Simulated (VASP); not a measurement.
Input for VASP

### INCAR
```
SYSTEM = Eu
PREC = Accurate
ENCUT = 400
EDIFF = 1E-6
NELM = 60
ALGO = Normal
LREAL = .FALSE.
LASPH = .TRUE.
ISMEAR = 1
SIGMA = 0.1
GGA = PE
LMAXMIX = 6
LWAVE = .FALSE.
LCHARG = .FALSE.
ISIF = 2
IMIX = 1
AMIX = 1.2
BMIX = 0.0001
```

KPOINTS:
```
Automatic mesh
0
Gamma
9 9 9
0 0 0
```

**POSCAR**
```
Eu
1
   -2.2900000000     2.2900000000     2.2900000000
    2.2900000000    -2.2900000000     2.2900000000
    2.2900000000     2.2900000000    -2.2900000000
Eu
1
Direct
  0.0000000000   0.0000000000   0.0000000000
```

POTCAR, in this order: Eu_2 (PBE.64 set). Program: vasp_std.

Task: One choice in this input is risky. Which, and does it do harm here?

Result: The risk: simple mixing (IMIX = 1) with AMIX above 1 can overshoot. Here it does little harm: the run (PBE GGA, plane waves, VASP's PBE PAW potentials (set 64)) converges to the same energy as with the default mixing, but takes 14 electronic steps instead of 10, and the pressure differs slightly (-1.03 against -1.00 GPa).
File OSZICAR:
```
       N       E                     dE             d eps       ncg     rms          rms(c)
DAV:   1     0.454350734657E+01    0.45435E+01   -0.33402E+03   608   0.654E+02
DAV:   2    -0.172622359590E+01   -0.62697E+01   -0.59915E+01   888   0.802E+01
DAV:   3    -0.182657685973E+01   -0.10035E+00   -0.95992E-01   712   0.744E+00
DAV:   4    -0.182737825808E+01   -0.80140E-03   -0.80131E-03   952   0.991E-01
DAV:   5    -0.182738146270E+01   -0.32046E-05   -0.32046E-05   736   0.427E-02    0.638E+00
DAV:   6    -0.184566655161E+01   -0.18285E-01   -0.16457E-02   864   0.118E+00    0.138E+00
DAV:   7    -0.184593958900E+01   -0.27304E-03   -0.18971E-03   928   0.327E-01    0.312E-01
DAV:   8    -0.184590932524E+01    0.30264E-04   -0.84055E-04   888   0.244E-01    0.890E-02
DAV:   9    -0.184587807126E+01    0.31254E-04   -0.40663E-04   920   0.176E-01    0.375E-02
DAV:  10    -0.184587083360E+01    0.72377E-05   -0.19522E-04   872   0.123E-01    0.214E-02
DAV:  11    -0.184586156549E+01    0.92681E-05   -0.92225E-05   912   0.847E-02    0.137E-02
DAV:  12    -0.184586105079E+01    0.51470E-06   -0.42954E-05   888   0.579E-02    0.903E-03
DAV:  13    -0.184585816740E+01    0.28834E-05   -0.19885E-05   880   0.395E-02    0.600E-03
DAV:  14    -0.184585860947E+01   -0.44207E-06   -0.90854E-06   896   0.267E-02
   1 F= -.18458586E+01 E0= -.18453645E+01  d E =-.148228E-02
```

The compound is Eu in the bcc structure. The cell was not relaxed at this level. The 4f electrons are frozen in the core of the lanthanide potential, so the 4f levels and their magnetism are missing.
